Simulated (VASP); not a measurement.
# LaBi (P4/mmm) in VASP: further runs, part 2 of 2

VASP 6.6.1. Earlier steps stand in the parts before.

## 4. Single point, PBE (35.44 Å³/atom)

This run uses another cell than the first one, of 35.44 Å³/atom.

Contents of INCAR:

```
PREC     = Accurate       # precision mode
ENCUT    = 500            # plane-wave cutoff, eV
EDIFF    = 1E-6           # SCF threshold, eV
ISMEAR   = 0              # smearing method
SIGMA    = 0.1            # smearing width, eV
LREAL    = False          # projectors in reciprocal space
LASPH    = True           # aspherical terms in the spheres
NELM     = 200            # most SCF steps
ALGO     = Normal         # electronic algorithm
ISIF     = 2              # what is computed and relaxed
LWAVE    = False          # write WAVECAR
LCHARG   = True           # write CHGCAR
GGA      = PE             # functional
LELF     = True           # ELF
LVHAR    = True         
NBANDS   = 20             # bands
GGA_COMPAT= False        
LMAXMIX  = 6              # l up to which the mixer works
```

Contents of KPOINTS:

```
regular mesh
0
Gamma
  14 14 16
```

Contents of POSCAR:

```
LaBi
1.0
    4.4167401093      0.0000000000      0.0000000000
    0.0000000000      4.4167401093      0.0000000000
    0.0000000000      0.0000000000      3.6337667267
La Bi
1 1
Direct
    0.0000000000      0.0000000000      0.0000000000
    0.5000000000      0.5000000000      0.5000000000
```

Potentials or basis: VASP PAW PBE potentials, release 64 (La, Bi_d).

Command:

```console
$ cat potpaw_PBE.64/La/POTCAR potpaw_PBE.64/Bi_d/POTCAR > POTCAR
$ mpirun -np 1 vasp_std > vasp.out
```

OUTCAR:

```text
PREC = Accurate
   ENCUT = 500
   EDIFF = 1E-6
   ISMEAR = 0
   LREAL = False
   LASPH = True
   NELM = 200
   ISIF = 2
   GGA = PE

 ion  position               nearest neighbor table
   1  0.000  0.000  0.000-   2 3.61   2 3.61   2 3.61   2 3.61   2 3.61   2 3.61   2 3.61   2 3.61

   2  0.500  0.500  0.500-   1 3.61   1 3.61   1 3.61   1 3.61   1 3.61   1 3.61   1 3.61   1 3.61

  LATTYP: Found a simple tetragonal cell.
 ALAT       =     4.4167401093
 C/A-ratio  =     0.8227259555

  Lattice vectors:

 A1 = (   4.4167401093,   0.0000000000,   0.0000000000)
 A2 = (   0.0000000000,   4.4167401093,   0.0000000000)
 A3 = (   0.0000000000,   0.0000000000,   3.6337667267)

Analysis of symmetry for initial positions (statically):
=====================================================================
 Subroutine PRICEL returns:
 Original cell was already a primitive cell.

 Routine SETGRP: Setting up the symmetry group for a
 simple tetragonal supercell.

 Subroutine GETGRP returns: Found 16 space group operations
 (whereof 16 operations were pure point group operations)
 out of a pool of 16 trial point group operations.

The static configuration has the point symmetry D_4h.

Analysis of symmetry for dynamics (positions and initial velocities):
=====================================================================
 Subroutine PRICEL returns:
 Original cell was already a primitive cell.

 Routine SETGRP: Setting up the symmetry group for a
 simple tetragonal supercell.

 Subroutine GETGRP returns: Found 16 space group operations
 (whereof 16 operations were pure point group operations)
 out of a pool of 16 trial point group operations.

The dynamic configuration has the point symmetry D_4h.

 Subroutine INISYM returns: Found 16 space group operations
 (whereof 16 operations are pure point group operations),
 and found     1 'primitive' translations

[... 101 lines left out ...]
   ISYM   =      2    0-nonsym 1-usesym 2-fastsym
   POTIM  = 0.5000    time-step for ionic-motion
   TEBEG  =    0.0;   TEEND  =   0.0 temperature during run
   PSTRESS=    0.0 pullay stress
   NELECT =      26.0000    total number of electrons
   NUPDOWN=      -1.0000    fix difference up-down
   EMIN   =  10.00;   EMAX   =-10.00  energy-range for DOS
   EFERMI =   0.00;   METHOD = LEGACY
   ISMEAR =     0;   SIGMA  =   0.10  broadening in eV -4-tet -1-fermi 0-gaus
   EFERMI_NEDOS =   21; number of points for ismear=-14 and -15
   IALGO  =     38    algorithm
   IMIX   =      4    mixing-type and parameters
     AMIX     =   0.40;   BMIX     =  1.00
     AMIX_MAG =   1.60;   BMIX_MAG =  1.00
  volume/ion in A,a.u.               =      35.44       239.18
  Fermi-wavevector in a.u.,A,eV,Ry     =   1.171869  2.214511 18.684565  1.373277
  Thomas-Fermi vector in A             =   2.308306
   LORBIT       =      0    0 simple, 1 ext, 2 COOP (PROOUT), +10 PAW based schemes
   GGA     = PE    functional components
   LHFCALC =     F    Hartree Fock is set to
   AEXX    =    0.0000 exact exchange contribution
   IVDW    =     0    specifies the selected vdW correction
   LEPSILON=     F    determine dielectric tensor
   LRPA    =     F    only Hartree local field effects (RPA)
 non-spin polarized calculation
 Gauss-broadening in eV      SIGMA  =   0.10
  energy-cutoff  :      500.00
  volume of cell :       70.89
 maximum number of plane-waves:      1824
   NGX = 17   NGY = 17   NGZ = 13

 number of electron      25.9999989 magnetization

 Free energy of the ion-electron system (eV)
  ---------------------------------------------------
  ext. energy  EPLUGINS =         0.00000000
  ---------------------------------------------------
  free energy    TOTEN  =       -10.47129403 eV

  energy without entropy =      -10.46676479  energy(sigma->0) =      -10.46902941

 E-fermi :   7.5680     XC(G=0):  -9.6687

 val. band max:        7.5675929111   @ k =   0.5000   0.0000   0.4375
 cond. band min:       7.5682366562   @ k =   0.1429   0.0000   0.1875
 fundamental gap:      0.0006437451
 Fermi energy:         7.5679976626

 k-point     1 :       0.0000    0.0000    0.0000
  band No.  band energies     occupation
      1     -25.7988      2.00000
      2     -14.7872      2.00000
      3     -14.7128      2.00000
      4     -14.7128      2.00000
      5     -14.6665      2.00000
      6     -14.6583      2.00000
[... 541 lines left out ...]
     19       9.0734      0.00000
     20       9.1406      0.00000

 [... further k-points ...]
[... 5 lines left out ...]
  --------------------------------------------------------------------------------------
  -------------------------------------------------------------------------------------
  Total       -1.6345450     -1.6345450     -1.6436338      0.0000000      0.0000000     -0.0000000
  in kB      -36.9442399    -36.9442399    -37.1496651      0.0000000      0.0000000     -0.0000000
  external PRESSURE =     -37.0127150 kB  Pullay stress =       0.0000000 kB

 VOLUME and BASIS-vectors are now :
 -----------------------------------------------------------------------------
  energy-cutoff  :      500.00
  volume of cell :       70.89
      direct lattice vectors                 reciprocal lattice vectors
     4.416740109  0.000000000  0.000000000     0.226411329  0.000000000  0.000000000
     0.000000000  4.416740109  0.000000000     0.000000000  0.226411329  0.000000000
     0.000000000  0.000000000  3.633766727     0.000000000  0.000000000  0.275196532

 POSITION                                       TOTAL-FORCE (eV/Angst)
 -----------------------------------------------------------------------------------
      0.00000      0.00000      0.00000         0.000000      0.000000      0.000000
      2.20837      2.20837      1.81688         0.000000      0.000000      0.000000
 -----------------------------------------------------------------------------------
    total drift:                                0.000000     -0.000000     -0.000000

  FREE ENERGIE OF THE ION-ELECTRON SYSTEM (eV)
  ---------------------------------------------------
  free  energy   TOTEN  =       -10.4712940253 eV

  energy  without entropy=      -10.4667647940  energy(sigma->0) =      -10.46902941
```

stdout:

```text
POSCAR found type information on POSCAR LaBi
 POSCAR found :  2 types and       2 ions
 scaLAPACK will be used
 LDA part: xc-table for (Slater+PW92), standard interpolation
 POSCAR, INCAR and KPOINTS ok, starting setup
 FFT: planning ... GRIDC
 FFT: planning ... GRID_SOFT
 FFT: planning ... GRID
 WAVECAR not read
 entering main loop
```

Run time: 6.5 min. Hardware: 1 thread of Intel Xeon 8259CL, shared host; peak memory 0.6 GiB.

What came out:

```yaml
Free_energy: -10.4713 eV
Pressure: -3.7 GPa
Band_gap_on_the_k_mesh: zero (bands 13 and 14 overlap by 0.68 eV)
```

Levels at points of the mesh, in eV from the Fermi level:
| k point | band 11 | band 12 | band 13 | band 14 | band 15 | band 16 |
| --- | --- | --- | --- | --- | --- | --- |
| (0.00, 0.00, 0.00) | -0.76 | -0.70 | -0.61 | -0.61 | 1.18 | 1.26 |
| (0.50, 0.00, 0.00) | -4.05 | -1.70 | -0.39 | 1.05 | 1.10 | 1.24 |
| (0.50, 0.50, 0.00) | -2.36 | -2.36 | -0.73 | 1.16 | 1.22 | 1.22 |
| (0.00, 0.00, 0.50) | -4.18 | -1.18 | -1.18 | 0.38 | 1.09 | 1.28 |
| (0.50, 0.00, 0.50) | -2.90 | -1.66 | -0.06 | 0.14 | 0.76 | 0.85 |
| (0.50, 0.50, 0.50) | -3.64 | -3.15 | -3.15 | 1.30 | 1.36 | 1.36 |

Caveat: the cell stands under tension; spin-orbit coupling is left out, which moves the levels of the heavy elements.

## 5. The runs side by side

```csv
cell,gap on the mesh (eV),pressure (GPa)
"a = 4.334, b = 4.334, c = 3.566 Å, 2 atoms",none,-1.5
"a = 4.376, b = 4.376, c = 3.600 Å, 2 atoms",none,-2.7
"a = 4.417, b = 4.417, c = 3.634 Å, 2 atoms",none,-3.7
```

Alike in all rows: task single point; level PBE; potentials or basis VASP PAW PBE potentials, release 64 (La, Bi_d); no spin polarisation; k mesh 14 × 14 × 16; cutoff (eV) 500; smearing gaussian 0.1 eV.

Caveats: spin-orbit coupling is left out, which moves the levels of the heavy elements; the cell stands under tension (at least some runs).

Absolute energies hang on the potentials; compare differences alone.
